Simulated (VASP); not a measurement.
Calculation: rev-vdW-DF2, VASP's PBE PAW potentials (set 64) (plane waves; VASP).

VASP ran on this input.

POSCAR:
```
InAs
1
    0.0000000000     3.0300000000     3.0300000000
    3.0300000000     0.0000000000     3.0300000000
    3.0300000000     3.0300000000     0.0000000000
In As
1 1
Direct
  0.0000000000   0.0000000000   0.0000000000
  0.2500000000   0.2500000000   0.2500000000
```

### KPOINTS
```
Automatic mesh
0
G
 7 7 7
```

INCAR:
```
SYSTEM=InAs
PREC=Accurate; ENCUT=520; LREAL=F
LASPH=T
EDIFF=1E-6; NELM=100; ALGO=Normal
LMAXMIX=4
ISMEAR=0; SIGMA=0.05
GGA=MK; LUSE_VDW=T; AGGAC=0.0
PARAM1=0.1234568; PARAM2=0.7114; ZAB_VDW=-1.8867
IBRION=2; NSW=60; ISIF=3
EDIFFG=-0.01
LWAVE=F; LCHARG=F
```

POTCAR, in this order: In_d As (PBE.64 set). Program: vasp_std.

Output of the run:

**OSZICAR**
```
       N       E                     dE             d eps       ncg     rms          rms(c)
DAV:   1     0.121227949898E+03    0.12123E+03   -0.86318E+03   520   0.150E+03
DAV:   2     0.491452358349E+01   -0.11631E+03   -0.11280E+03   525   0.331E+02
DAV:   3    -0.357407878910E+01   -0.84886E+01   -0.84241E+01   695   0.931E+01
DAV:   4    -0.379419066312E+01   -0.22011E+00   -0.21984E+00   600   0.168E+01
DAV:   5    -0.380262156453E+01   -0.84309E-02   -0.84306E-02   774   0.288E+00    0.414E+00
DAV:   6    -0.353442831059E+01    0.26819E+00   -0.48060E-01   770   0.130E+01    0.231E+00
DAV:   7    -0.350738866684E+01    0.27040E-01   -0.14288E-01   707   0.362E+00    0.677E-01
DAV:   8    -0.350651213059E+01    0.87654E-03   -0.12469E-02   639   0.164E+00    0.213E-01
DAV:   9    -0.350673042461E+01   -0.21829E-03   -0.11028E-03   595   0.458E-01    0.123E-01
DAV:  10    -0.350676663858E+01   -0.36214E-04   -0.12694E-04   807   0.151E-01    0.801E-02
DAV:  11    -0.350677605966E+01   -0.94211E-05   -0.61041E-05   540   0.124E-01    0.797E-02
DAV:  12    -0.350677719488E+01   -0.11352E-05   -0.11647E-05   555   0.295E-02    0.109E-02
DAV:  13    -0.350677720041E+01   -0.55231E-08   -0.11849E-06   451   0.757E-03
   1 F= -.35067772E+01 E0= -.35066648E+01  d E =-.350678E+01
       N       E                     dE             d eps       ncg     rms          rms(c)
DAV:   1    -0.416217881624E+01   -0.65540E+00   -0.17656E+01   655   0.964E+01    0.465E+00
DAV:   2    -0.362795736779E+01    0.53422E+00   -0.10849E+00   625   0.240E+01    0.188E+00
DAV:   3    -0.352618295403E+01    0.10177E+00   -0.35788E-01   680   0.129E+01    0.721E-01
DAV:   4    -0.352534319245E+01    0.83976E-03   -0.14594E-02   560   0.140E+00    0.464E-01
DAV:   5    -0.352374372507E+01    0.15995E-02   -0.10372E-03   725   0.359E-01    0.261E-01
DAV:   6    -0.352344628278E+01    0.29744E-03   -0.45347E-04   710   0.261E-01    0.306E-02
DAV:   7    -0.352344459895E+01    0.16838E-05   -0.49736E-05   653   0.139E-01    0.201E-02
DAV:   8    -0.352344398009E+01    0.61886E-06   -0.12667E-05   610   0.664E-02    0.349E-03
DAV:   9    -0.352344418961E+01   -0.20951E-06   -0.33612E-07   310   0.810E-03
   2 F= -.35234442E+01 E0= -.35233318E+01  d E =-.166670E-01
       N       E                     dE             d eps       ncg     rms          rms(c)
DAV:   1    -0.358320949964E+01   -0.59766E-01   -0.14132E+00   660   0.246E+01    0.150E+00
DAV:   2    -0.353448793201E+01    0.48722E-01   -0.10881E-01   625   0.834E+00    0.526E-01
DAV:   3    -0.352673931482E+01    0.77486E-02   -0.24329E-02   685   0.345E+00    0.279E-01
DAV:   4    -0.352665033704E+01    0.88978E-04   -0.94490E-04   530   0.316E-01    0.184E-01
DAV:   5    -0.352654307064E+01    0.10727E-03   -0.10452E-04   633   0.114E-01    0.690E-02
DAV:   6    -0.352654216801E+01    0.90263E-06   -0.37880E-05   767   0.779E-02    0.154E-02
DAV:   7    -0.352653965768E+01    0.25103E-05   -0.48547E-06   625   0.383E-02    0.293E-03
DAV:   8    -0.352653964606E+01    0.11614E-07   -0.43503E-07   280   0.159E-02
   3 F= -.35265396E+01 E0= -.35264272E+01  d E =-.197624E-01
```

File OUTCAR:
```
------------------------ aborting loop because EDIFF is reached ----------------------------------------
  FORCE on cell =-STRESS in cart. coord.  units (eV):
  Direction    XX          YY          ZZ          XY          YZ          ZX
  --------------------------------------------------------------------------------------
  Total        0.0046896      0.0046896      0.0046896      0.0000000      0.0000000     -0.0000000
  in kB        0.1290753      0.1290753      0.1290753      0.0000000      0.0000000     -0.0000000
  external PRESSURE =       0.1290753 kB  Pullay stress =       0.0000000 kB
  volume of cell :       58.21
      direct lattice vectors                 reciprocal lattice vectors
     0.000000000  3.076040805  3.076040805    -0.162546608  0.162546608  0.162546608
     3.076040805  0.000000000  3.076040805     0.162546608 -0.162546608  0.162546608
     3.076040805  3.076040805  0.000000000     0.162546608  0.162546608 -0.162546608
  FREE ENERGIE OF THE ION-ELECTRON SYSTEM (eV)
  ---------------------------------------------------
  free  energy   TOTEN  =        -3.5265396461 eV

  energy  without entropy=       -3.5263147739  energy(sigma->0) =       -3.52642721

 reached required accuracy - stopping structural energy minimisation
```
(Selected blocks of OUTCAR.)

File CONTCAR:
```
InAs
   1.00000000000000
     0.0000000000000000    3.0760408047236147    3.0760408047236147
     3.0760408047236147    0.0000000000000000    3.0760408047236147
     3.0760408047236147    3.0760408047236147    0.0000000000000000
  In              As
     1     1
Direct
     0.0000000000000000    0.0000000000000000    0.0000000000000000
     0.2500000000000000    0.2500000000000000    0.2500000000000000
```

File OUTCAR:
```
 val. band max:        3.9147915416   @ k =   0.0000   0.0000   0.0000

 cond. band min:       4.6881100693   @ k =   0.4286   0.0000   0.0000


 Fermi energy:         3.9300197215

 k-point     1 :       0.0000    0.0000    0.0000
  band No.  band energies     occupation
      1     -10.3971      2.00000
      2     -10.3971      2.00000
      3     -10.3971      2.00000
      4     -10.2907      2.00000
      5     -10.2907      2.00000
      6      -7.6642      2.00000
      7       3.3165      2.00000
      8       3.9148      1.33334
      9       3.9148      1.33334
     10       3.9148      1.33333
     11       7.7453      0.00000
     12       7.7453      0.00000
     13       7.7453      0.00000

 k-point     2 :       0.1429    0.0000    0.0000
  band No.  band energies     occupation
      1     -10.4174      2.00000
      2     -10.3909      2.00000
      3     -10.3909      2.00000
      4     -10.2908      2.00000
      5     -10.2908      2.00000
      6      -7.4740      2.00000
      7       1.6806      2.00000
      8       3.6907      2.00000
      9       3.6907      2.00000
     10       4.8546      0.00000
     11       7.9257      0.00000
     12       8.0730      0.00000
     13       8.0730      0.00000

 k-point     3 :       0.2857    0.0000    0.0000
  band No.  band energies     occupation
      1     -10.4601      2.00000
      2     -10.3789      2.00000
      3     -10.3789      2.00000
      4     -10.2889      2.00000
      5     -10.2889      2.00000
      6      -6.9731      2.00000
      7      -0.1830      2.00000
      8       3.2897      2.00000
      9       3.2897      2.00000
     10       4.8845      0.00000
     11       8.4883      0.00000
     12       8.4883      0.00000
     13       9.2437      0.00000

 k-point     4 :       0.4286    0.0000    0.0000
  band No.  band energies     occupation
      1     -10.4922      2.00000
      2     -10.3716      2.00000
      3     -10.3716      2.00000
...
```

Energy and stress use the plane-wave basis of the starting cell. Unless said otherwise, spin-orbit coupling is left out, though it shifts the bands of the heavy elements here.

The compound is InAs in the zinc blende structure. This run relaxes it. Symmetry was kept, so distortions that lower it aren't found. At this level InAs has no gap: at Γ the s-like level (band 7) lies below the threefold level (bands 8 to 10), which is only partly filled, so the "val. band max" and "cond. band min" lines don't mark a gap. Real InAs has a small direct gap at Γ.
